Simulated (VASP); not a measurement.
Level of theory: PBE GGA, VASP's PBE PAW potentials (set 64) (plane waves; VASP 6.6.1).

VASP input:

INCAR:
```
SYSTEM=CsPbBr3
ISMEAR=0
EDIFF=1E-6   ! SCF stop (eV)
SIGMA=0.02   ! width (eV)
ALGO=Normal
LWAVE=.FALSE.
ENCUT=300
LMAXMIX=4   ! l cut-off of mixed one-centre charges
LREAL=Auto   ! projection in real space or not
PREC=Accurate
ISYM=0
LASPH=.TRUE.   ! aspherical one-centre terms
NELM=100   ! most electronic steps
ISIF=2   ! forces and stress, cell fixed
GGA=PE   ! PBE
LCHARG=.FALSE.
```

File KPOINTS:
```
Automatic mesh
0
Gamma
2 1 2
0 0 0
```

**POSCAR**
```
CsPbBr3
8.3338050
  1.0000000000   0.0000000000   0.0000000000
  0.0000000000   1.4051479486   0.0000000000
  0.0000000000   0.0000000000   0.9582711619
Cs Pb Br
4 4 12
Direct
  0.4398400000   0.2500000000   0.5194500000
  0.5601600000   0.7500000000   0.4805500000
  0.0601600000   0.7500000000   0.0194500000
  0.9398400000   0.2500000000   0.9805500000
  0.0000000000   0.5000000000   0.5000000000
  0.5000000000   0.5000000000   0.0000000000
  0.5000000000   0.0000000000   0.0000000000
  0.0000000000   0.0000000000   0.5000000000
  0.9937400000   0.7500000000   0.5596700000
  0.0062600000   0.2500000000   0.4403300000
  0.5062600000   0.2500000000   0.0596700000
  0.4937400000   0.7500000000   0.9403300000
  0.2010200000   0.0317000000   0.8027900000
  0.7989800000   0.9683000000   0.1972100000
  0.2989800000   0.9683000000   0.3027900000
  0.7010200000   0.0317000000   0.6972100000
  0.7010200000   0.4683000000   0.6972100000
  0.2989800000   0.5317000000   0.3027900000
  0.7989800000   0.5317000000   0.1972100000
  0.2010200000   0.4683000000   0.8027900000
```

POTCAR, in this order: Cs_sv Pb_d Br (PBE.64 set). Program: vasp_std.

Output

OSZICAR:
```
       N       E                     dE             d eps       ncg     rms          rms(c)
DAV:   1     0.134206248586E+04    0.13421E+04   -0.56205E+04   872   0.980E+02
DAV:   2     0.112520198920E+03   -0.12295E+04   -0.11923E+04  1020   0.294E+02
DAV:   3    -0.597292796479E+02   -0.17225E+03   -0.17143E+03  1120   0.135E+02
DAV:   4    -0.651016909508E+02   -0.53724E+01   -0.53573E+01   984   0.306E+01
DAV:   5    -0.653586827534E+02   -0.25699E+00   -0.25690E+00  1136   0.546E+00    0.813E+00
DAV:   6    -0.629727599433E+02    0.23859E+01   -0.41221E+00  1240   0.103E+01    0.483E+00
DAV:   7    -0.627807426285E+02    0.19202E+00   -0.24632E+00  1208   0.453E+00    0.207E+00
DAV:   8    -0.628208725148E+02   -0.40130E-01   -0.31557E-01  1112   0.228E+00    0.560E-01
DAV:   9    -0.628234537626E+02   -0.25812E-02   -0.42613E-02  1216   0.840E-01    0.182E-01
DAV:  10    -0.628251155587E+02   -0.16618E-02   -0.51767E-03   967   0.194E-01    0.111E-01
DAV:  11    -0.628260454197E+02   -0.92986E-03   -0.11040E-03  1080   0.129E-01    0.264E-02
DAV:  12    -0.628260845106E+02   -0.39091E-04   -0.74200E-05  1230   0.362E-02    0.163E-02
DAV:  13    -0.628260896260E+02   -0.51154E-05   -0.33380E-05   944   0.158E-02    0.352E-03
DAV:  14    -0.628260895737E+02    0.52320E-07   -0.19051E-06   703   0.504E-03
   1 F= -.62826090E+02 E0= -.62826090E+02  d E =-.153891E-17
```

OUTCAR:
```
------------------------ aborting loop because EDIFF is reached ----------------------------------------
  FORCE on cell =-STRESS in cart. coord.  units (eV):
  Direction    XX          YY          ZZ          XY          YZ          ZX
  --------------------------------------------------------------------------------------
  Total        7.9768893     12.9185274      8.0569984     -0.0000646     -0.0000118     -0.0000085
  in kB       16.3984830     26.5572511     16.5631671     -0.0001327     -0.0000242     -0.0000176
  external PRESSURE =      19.8396337 kB  Pullay stress =       0.0000000 kB
  volume of cell :      779.36
      direct lattice vectors                 reciprocal lattice vectors
     8.333805000  0.000000000  0.000000000     0.119993208  0.000000000  0.000000000
     0.000000000 11.710229000  0.000000000     0.000000000  0.085395427  0.000000000
     0.000000000  0.000000000  7.986045000     0.000000000  0.000000000  0.125218428
 POSITION                                       TOTAL-FORCE (eV/Angst)
 -----------------------------------------------------------------------------------
      3.66554      2.92756      4.14835         0.013367      0.000001     -0.028553
      4.66826      8.78267      3.83769        -0.013377     -0.000000      0.028544
      0.50136      8.78267      0.15533        -0.013376      0.000003     -0.028545
      7.83244      2.92756      7.83072         0.013373      0.000001      0.028549
      0.00000      5.85511      3.99302         0.000002      0.000001     -0.000003
      4.16690      5.85511      0.00000         0.000003      0.000020     -0.000005
      4.16690      0.00000      0.00000         0.000005     -0.000006     -0.000003
      0.00000      0.00000      3.99302         0.000005     -0.000003      0.000009
      8.28164      8.78267      4.46955        -0.018053      0.000009      0.267521
      0.05217      2.92756      3.51650         0.018073     -0.000001     -0.267525
      4.21907      2.92756      0.47653         0.018059     -0.000009      0.267529
      4.11473      8.78267      7.50952        -0.018057     -0.000003     -0.267521
      1.67526      0.37121      6.41112        -0.045375      0.032549      0.058677
      6.65854     11.33901      1.57493         0.045359     -0.032564     -0.058696
      2.49164     11.33901      2.41809         0.045348     -0.032561      0.058686
      5.84216      0.37121      5.56795        -0.045359      0.032548     -0.058669
      5.84216      5.48390      5.56795        -0.045366     -0.032562     -0.058685
      2.49164      6.22633      2.41809         0.045361      0.032569      0.058684
      6.65854      6.22633      1.57493         0.045364      0.032564     -0.058680
      1.67526      5.48390      6.41112        -0.045357     -0.032556      0.058685
 -----------------------------------------------------------------------------------
    total drift:                                0.000011     -0.000017     -0.000001
  FREE ENERGIE OF THE ION-ELECTRON SYSTEM (eV)
  ---------------------------------------------------
  free  energy   TOTEN  =       -62.8260895737 eV

  energy  without entropy=      -62.8260895737  energy(sigma->0) =      -62.82608957
```
(Selected blocks of OUTCAR.)

File OUTCAR:
```
 val. band max:        1.1484740340   @ k =   0.0000   0.0000   0.0000

 cond. band min:       3.0053132841   @ k =   0.0000   0.0000   0.0000


 Fermi energy:         1.2670400914

 k-point     1 :       0.0000    0.0000    0.0000
  band No.  band energies     occupation
      1     -19.6313      2.00000
      2     -19.6295      2.00000
      3     -19.6271      2.00000
      4     -19.6259      2.00000
      5     -15.5504      2.00000
      6     -15.5302      2.00000
      7     -15.5302      2.00000
      8     -15.5241      2.00000
      9     -15.4993      2.00000
     10     -15.4675      2.00000
     11     -15.4428      2.00000
     12     -15.4428      2.00000
     13     -15.4190      2.00000
     14     -15.4185      2.00000
     15     -15.4178      2.00000
     16     -15.4173      2.00000
     17     -15.4137      2.00000
     18     -15.4129      2.00000
     19     -15.4127      2.00000
     20     -15.4120      2.00000
     21     -15.3960      2.00000
     22     -15.3959      2.00000
     23     -15.3942      2.00000
     24     -15.3941      2.00000
     25     -13.3346      2.00000
     26     -13.1863      2.00000
     27     -13.0255      2.00000
     28     -13.0153      2.00000
     29     -13.0027      2.00000
     30     -12.9954      2.00000
     31     -12.8981      2.00000
     32     -12.8930      2.00000
     33     -12.8448      2.00000
     34     -12.7336      2.00000
     35     -12.7318      2.00000
     36     -12.6519      2.00000
     37      -7.4915      2.00000
     38      -6.9718      2.00000
     39      -6.5343      2.00000
     40      -6.5267      2.00000
     41      -6.5173      2.00000
     42      -6.5147      2.00000
     43      -6.4995      2.00000
     44      -6.4900      2.00000
     45      -6.4879      2.00000
     46      -6.4786      2.00000
     47      -6.4763      2.00000
     48      -6.4572      2.00000
     49      -6.4558      2.00000
     50      -6.4530      2.00000
     51      -6.4022      2.00000
...
```

At this cut-off the stress carries a Pulay error, which pulls relaxed volumes low. Unless said otherwise, spin-orbit coupling is left out, though it shifts the bands of the heavy elements here.

The structure comes from a computed database's CsPbBr3 entry; how it stands against other phases isn't given here. The cell was not relaxed at this level. The k-mesh is coarse (spacing up to 0.54 per Å, 2π included), so the numbers may not be converged in it. The run is one of a series of settings (ISYM = 0 against the base run), some of them coarse on purpose.
